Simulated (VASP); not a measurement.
Sb2TeO2:

```xyz
10
Lattice="3.8656 -0.0310 0.0112 -0.0997 12.4626 -0.0199 0.0111 -0.0062 3.9869" Properties=species:S:1:pos:R:3 pbc="T T T"
Sb    2.1592    1.8592    1.8184
Sb    0.1013    4.2028    3.8580
Sb    3.6168    8.0403    0.1441
Sb    1.7047   10.6843    1.8408
Te    3.7417   12.3960    3.8464
Te    1.7536    6.0873    2.0717
O    -0.0100    3.0890    1.9179
O     1.9475    3.0393    3.9019
O     1.8356    9.3442    3.9560
O    -0.0525    9.3733    2.1392
```

The cell was built by a generator and needn't be a form met in nature.

| Property | Result |
| --- | --- |
| Program | VASP 6.6.1 |
| Task | relaxation of cell and atoms |
| Functional | PBE |
| Potentials or basis | VASP PAW PBE potentials, release 64 (Sb, Te, O) |
| Cutoff | 520 eV |
| k mesh | 6 × 2 × 6 |
| Occupations | gaussian, width 0.15 eV |
| Spin | no spin polarisation |

At the start: pressure -0.6 GPa; volume 19.21 Å³/atom.

Question: How do energy, volume and symmetry change on relaxing?

Answer: Over 98 steps the energy falls by 61.8 meV/atom and the volume is 20.67 Å³/atom (+7.6 %); space group P1 (No. 1, to 0.05 Å).

Step by step:
```tsv
step	energy change (eV)	largest force (eV/Å)	pressure (GPa)	volume (Å³)
1	0.0000	1.6338	-0.59	192.05
4	-0.4088	0.4144	-1.34	195.27
7	-0.4647	0.2808	0.22	192.88
10	-0.4984	0.1442	0.66	192.25
13	-0.5066	0.1597	0.11	193.49
16	-0.5148	0.0975	0.07	194.10
19	-0.5179	0.1293	0.29	194.03
22	-0.5236	0.1712	0.06	195.44
25	-0.5383	0.2508	-0.61	199.94
28	-0.5478	0.1731	-0.06	198.66
31	-0.5530	0.1306	0.17	198.94
34	-0.5771	0.1345	-0.16	201.54
37	-0.5861	0.1064	0.33	201.00
40	-0.5909	0.1237	0.02	201.62
43	-0.5963	0.0730	0.20	201.47
46	-0.5988	0.0474	0.06	201.76
49	-0.5996	0.0407	-0.04	202.07
52	-0.5998	0.0651	-0.09	202.23
55	-0.6010	0.0365	0.07	202.37
58	-0.6019	0.0512	-0.07	203.21
61	-0.6030	0.1233	0.28	203.62
64	-0.6047	0.1036	0.15	204.52
67	-0.6056	0.0641	-0.15	205.28
70	-0.6062	0.1404	0.03	206.14
73	-0.6089	0.0718	0.15	205.50
76	-0.6101	0.0901	-0.13	206.15
79	-0.6112	0.0961	0.03	206.09
82	-0.6130	0.0690	0.12	205.89
85	-0.6142	0.0497	-0.08	206.43
88	-0.6158	0.0741	0.13	206.41
91	-0.6163	0.0562	-0.11	206.76
94	-0.6176	0.0368	0.03	206.58
97	-0.6178	0.0396	-0.06	206.77
98	-0.6179	0.0255	-0.02	206.73
```

Final structure:
```yaml
crystal:
  lattice:
    - [4.07049, 0.05315, -0.07672]
    - [0.17508, 12.44162, 0.15816]
    - [-0.07959, 0.04965, 4.08491]
  atoms:
    - { symbol: Sb, position: [0.58169, 0.15485, 0.41727] }
    - { symbol: Sb, position: [0.07129, 0.34367, 0.90130] }
    - { symbol: Sb, position: [0.04030, 0.65140, 0.07767] }
    - { symbol: Sb, position: [0.41138, 0.84695, 0.44810] }
    - { symbol: Te, position: [0.97059, 0.99636, 0.03185] }
    - { symbol: Te, position: [0.45823, 0.49628, 0.50825] }
    - { symbol: O, position: [0.99355, 0.24784, 0.49454] }
    - { symbol: O, position: [0.49287, 0.24747, 0.99212] }
    - { symbol: O, position: [0.44915, 0.74769, 0.04528] }
    - { symbol: O, position: [0.99930, 0.74741, 0.49318] }
```

Run time: the PBE cell relaxation behind this (10 atoms in its input) took 26 min on 2 MPI ranks of Intel Xeon Platinum 8488C (Sapphire Rapids). Launch command: `mpirun -np 2 vasp_std > vasp.out`. The host was shared, so the time is rough.
